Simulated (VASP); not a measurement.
# MgAu: energy along a vibration (SMASS = -2)

MgAu, P4mm (no. 99), 2 atoms in the cell. R2SCAN, energy along a line of displacements; PAW potentials Au, Mg (PBE set).

Space group without the displacement: Pm-3m (no. 221); Mode: optical mode at Gamma along x; Step along the mode (Å): 0.02.

## Input

INCAR:
```
METAGGA = R2SCAN
LMIXTAU = True
PREC = Accurate
ENCUT = 350
EDIFF = 1E-8
ALGO = Normal
LREAL = False
LASPH = True
ISMEAR = 1
SIGMA = 0.1
ISYM = 0
LWAVE = False
LCHARG = False
IBRION = 0
SMASS = -2
POTIM = 1
NSW = 9
NELMIN = 4
IWAVPR = 11
KPAR = 2
```

KPOINTS:
```
Automatic mesh
0
Gamma
  12 12 12
  0 0 0
```

POSCAR:
```
MgAu
1.0
    3.2590000000      0.0000000000      0.0000000000
    0.0000000000      3.2590000000      0.0000000000
    0.0000000000      0.0000000000      3.2590000000
Au Mg
1 1
Direct
   -0.0026963461      0.0000000000      0.0000000000
    0.5218510611      0.5000000000      0.5000000000

    0.0021968480   0.0000000000   0.0000000000
   -0.0178031520   0.0000000000   0.0000000000
```

Commands:
```
cat potpaw_PBE.64/Au/POTCAR potpaw_PBE.64/Mg/POTCAR > POTCAR
mpirun -np 2 vasp_std > vasp.out
```

## Result

- Harmonic frequency (THz, negative if unstable): 6.15
- Force constant (eV/Å²): 3.35
- Cubic term (eV/Å³): 0.0
- Quartic term (eV/Å⁴): -3

Energy along the mode:

| Displacement (Å) | Energy (meV) |
|---|---|
| -0.080 | 10.578 |
| -0.060 | 5.981 |
| -0.040 | 2.673 |
| -0.020 | 0.670 |
| 0.000 | 0.000 |
| 0.020 | 0.670 |
| 0.040 | 2.673 |
| 0.060 | 5.981 |
| 0.080 | 10.578 |

OSZICAR:
```
N       E                     dE             d eps       ncg     rms          rms(c)
DAV:   1    -0.180856663095E+02   -0.18086E+02   -0.48306E+03 19834   0.794E+02
DAV:   2    -0.596919883972E+02   -0.41606E+02   -0.38736E+02 19202   0.165E+02
DAV:   3    -0.603793712714E+02   -0.68738E+00   -0.68308E+00 20018   0.201E+01
DAV:   4    -0.603823529878E+02   -0.29817E-02   -0.29814E-02 18900   0.159E+00
DAV:   5    -0.603823857299E+02   -0.32742E-04   -0.32741E-04 19644   0.176E-01    0.598E+00
DAV:   6    -0.559256011393E+02    0.44568E+01   -0.63376E+00 18238   0.265E+01    0.407E+00
DAV:   7    -0.559426831021E+02   -0.17082E-01   -0.37089E-01 18068   0.589E+00    0.190E+00
DAV:   8    -0.559504033758E+02   -0.77203E-02   -0.13331E-01 17738   0.291E+00    0.457E-01
DAV:   9    -0.559804257606E+02   -0.30022E-01   -0.38630E-02 17814   0.161E+00    0.126E-01
DAV:  10    -0.559812350675E+02   -0.80931E-03   -0.56233E-03 17692   0.819E-01    0.543E-02
DAV:  11    -0.559808173260E+02    0.41774E-03   -0.11028E-03 17998   0.348E-01    0.249E-02
DAV:  12    -0.559816439900E+02   -0.82666E-03   -0.37113E-04 17886   0.208E-01    0.412E-03
[... left out ...]
DAV:   2    -0.559816384825E+02   -0.69197E-04   -0.79786E-04 19262   0.250E-01    0.179E-02
DAV:   3    -0.559816628617E+02   -0.24379E-04   -0.36847E-05 18628   0.599E-02    0.116E-02
DAV:   4    -0.559816431915E+02    0.19670E-04   -0.39773E-05 18578   0.622E-02    0.207E-03
DAV:   5    -0.559816731150E+02   -0.29923E-04   -0.31458E-05 17882   0.534E-02    0.147E-03
DAV:   6    -0.559816740625E+02   -0.94755E-06   -0.51482E-07 18512   0.559E-03    0.897E-04
DAV:   7    -0.559816745497E+02   -0.48717E-06   -0.31161E-07 18390   0.445E-03    0.132E-04
DAV:   8    -0.559816747293E+02   -0.17962E-06   -0.13038E-07 18052   0.398E-03    0.119E-04
DAV:   9    -0.559816747310E+02   -0.16661E-08   -0.20948E-08 15778   0.154E-03
      9 T=  3469. E= -.55533207E+02 F= -.55981675E+02 E0= -.55981683E+02  EK= 0.44847E+00 SP= 0.00E+00 SK= 0.00E+00
```

Limits: NELMIN = 4 forces that many electronic steps, so a loose EDIFF looks better here than it is.

VASP 6.6.1 took 1102 s on 2 cores (Intel Xeon Platinum 8259CL @ 2.50GHz (Skylake/Cascade Lake)), a shared host.
